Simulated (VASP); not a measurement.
```
CELL_PARAMETERS angstrom
      0.00000     3.27748     3.27748
      3.27748     0.00000     3.27748
      3.27748     3.27748     0.00000
ATOMIC_POSITIONS crystal
  Ga 0.25000 0.25000 0.25000
  Ga 0.75000 0.75000 0.75000
  Ga 0.50000 0.50000 0.50000
  Ag 0.00000 0.00000 0.00000
```

The numbers are results of PBEsol GGA with spin-orbit coupling, VASP's PBE PAW potentials (set 64) (plane waves; VASP 6.6.1), not measurements. Numerical set-up: 400 eV cut-off, 7×7×7 Γ-centred mesh, Gaussian smearing of 0.050 eV, potentials Ga_d Ag.

Q: The job: Ga$_{3}$Ag (space group Fm-3m), 4 atoms, PBEsol+SOC, static run plus bands along six high-symmetry lines of 8 k-points each, 400 eV, 7×7×7 Γ-centred mesh. Roughly how much core time does it take on a busy server core?

A: About 10 core-minutes (one run on a shared machine, a rough figure). It had 20 irreducible k-points in the mesh besides those on the lines, 60 bands, up to 2598 plane-wave coefficients per band (both spinor components together) and 13 electronic steps.

The structure comes from a computed database's Ga3Ag entry (Fm-3m); how it stands against other phases isn't given here. It was relaxed first, which changed the volume by -7 %.
